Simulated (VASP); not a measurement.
Input for VASP

**KPOINTS**
```
Automatic mesh
0
Gamma
7 7 7
0 0 0
```

### INCAR
```
SYSTEM = NiSi2
PREC = Accurate
ENCUT = 400
EDIFF = 1E-6
NELM = 100
ALGO = Normal
LREAL = .FALSE.
LASPH = .TRUE.
ISMEAR = 1
SIGMA = 0.1
GGA = PE
LMAXMIX = 4
LWAVE = .FALSE.
LCHARG = .FALSE.
ISIF = 2
IBRION = 2
NSW = 40
EDIFFG = -0.01
```

File POSCAR:
```
NiSi2
1
    0.0000000000     2.7591000000     2.7591000000
    2.7591000000     0.0000000000     2.7591000000
    2.7591000000     2.7591000000     0.0000000000
Si Ni
2 1
Selective dynamics
Direct
  0.2373147041   0.2626852959   0.2808071473 F F F
  0.7500000000   0.7500000000   0.7500000000 F F F
  0.0000000000   0.0000000000   0.0000000000 F F F
```

POTCAR, in this order: Si Ni (PBE.64 set). Program: vasp_std.

**Question.** What happens when VASP runs on this input?

**Answer.** There is a fault: selective dynamics freezes every atom. The run ends without an error. Against the sound run, the energy per atom (σ→0) rises by 0.017 eV/atom; the pressure rises by 0.93 GPa; the largest force goes up by 0.801 eV/Å.

standard output:
```
 POSCAR found type information on POSCAR SiNi
 POSCAR found :  2 types and       3 ions
 Reading from existing POTCAR
 Reading from existing POTCAR
 LDA part: xc-table for (Slater+PW92), standard interpolation
 POSCAR, INCAR and KPOINTS ok, starting setup
 WAVECAR not read
 entering main loop
       N       E                     dE             d eps       ncg     rms          rms(c)
DAV:   1     0.614086345788E+02    0.61409E+02   -0.66573E+03  4504   0.113E+03
DAV:   2    -0.156395799455E+02   -0.77048E+02   -0.72431E+02  4587   0.225E+02
DAV:   3    -0.191621904798E+02   -0.35226E+01   -0.33905E+01  5769   0.539E+01
DAV:   4    -0.192338401659E+02   -0.71650E-01   -0.71457E-01  5306   0.748E+00
DAV:   5    -0.192358161306E+02   -0.19760E-02   -0.19749E-02  5770   0.130E+00    0.159E+01
DAV:   6    -0.243959000046E+02   -0.51601E+01   -0.54354E+01  4752   0.182E+02    0.260E+01
DAV:   7    -0.174515792795E+02    0.69443E+01   -0.16008E+01  5342   0.113E+02    0.425E+00
DAV:   8    -0.173326641765E+02    0.11892E+00   -0.23621E+00  6475   0.267E+01    0.243E+00
DAV:   9    -0.172985002491E+02    0.34164E-01   -0.26489E-01  5520   0.967E+00    0.596E-01
DAV:  10    -0.172970933128E+02    0.14069E-02   -0.83045E-03  6323   0.178E+00    0.296E-01
DAV:  11    -0.172971679851E+02   -0.74672E-04   -0.11996E-03  5641   0.416E-01    0.371E-02
DAV:  12    -0.172972054393E+02   -0.37454E-04   -0.91751E-05  6210   0.184E-01    0.262E-02
DAV:  13    -0.172972080966E+02   -0.26572E-05   -0.28620E-05  5221   0.106E-01    0.892E-03
DAV:  14    -0.172972084710E+02   -0.37442E-06   -0.23160E-06  5040   0.165E-02
   1 F= -.17297208E+02 E0= -.17296839E+02  d E =-.172972E+02
 curvature:   0.00 expect dE= 0.000E+00 dE for cont linesearch  0.000E+00
 trial: gam= 0.00000 g(F)=  0.000E+00 g(S)=  0.000E+00 ort = 0.000E+00 (trialstep = 0.100E+01)
 search vector abs. value=  0.100E-09
 reached required accuracy - stopping structural energy minimisation
```

File OUTCAR:
```
------------------------ aborting loop because EDIFF is reached ----------------------------------------
  FORCE on cell =-STRESS in cart. coord.  units (eV):
  Direction    XX          YY          ZZ          XY          YZ          ZX
  --------------------------------------------------------------------------------------
  Total       -1.2496245     -1.3514242     -1.3642343      0.1057603     -0.6972660     -0.3025097
  in kB      -47.6604105    -51.5430293    -52.0316066      4.0336767    -26.5935757    -11.5376566
  external PRESSURE =     -50.4116821 kB  Pullay stress =       0.0000000 kB
  volume of cell :       42.01
      direct lattice vectors                 reciprocal lattice vectors
     0.000000000  2.759100000  2.759100000    -0.181218513  0.181218513  0.181218513
     2.759100000  0.000000000  2.759100000     0.181218513 -0.181218513  0.181218513
     2.759100000  2.759100000  0.000000000     0.181218513  0.181218513 -0.181218513
 POSITION                                       TOTAL-FORCE (eV/Angst)
 -----------------------------------------------------------------------------------
      1.49955      1.42955      1.37955        -0.744520     -0.305044      0.056493
      4.13865      4.13865      4.13865         0.265826      0.095289      0.032556
      0.00000      0.00000      0.00000         0.478694      0.209755     -0.089048
 -----------------------------------------------------------------------------------
    total drift:                               -0.000115     -0.000043      0.000011
  FREE ENERGIE OF THE ION-ELECTRON SYSTEM (eV)
  ---------------------------------------------------
  free  energy   TOTEN  =       -17.2972084710 eV

  energy  without entropy=      -17.2961014203  energy(sigma->0) =      -17.29683945

 reached required accuracy - stopping structural energy minimisation
```
(Selected blocks of OUTCAR.)

To mend it, correct POSCAR.
POSCAR:
```
NiSi2
1
    0.0000000000     2.7591000000     2.7591000000
    2.7591000000     0.0000000000     2.7591000000
    2.7591000000     2.7591000000     0.0000000000
Si Ni
2 1
Direct
  0.2373147041   0.2626852959   0.2808071473
  0.7500000000   0.7500000000   0.7500000000
  0.0000000000   0.0000000000   0.0000000000
```
The mended run (PBE GGA, plane waves, VASP's PBE PAW potentials (set 64)) converges, and its OSZICAR ends with
```
   8 F= -.17349479E+02 E0= -.17349008E+02  d E =-.317109E-04
```

The compound is NiSi2 in the fluorite structure. The cell was not relaxed at this level, atoms are displaced from their ideal sites. The run is not spin-polarised, so no magnetic state was tried.
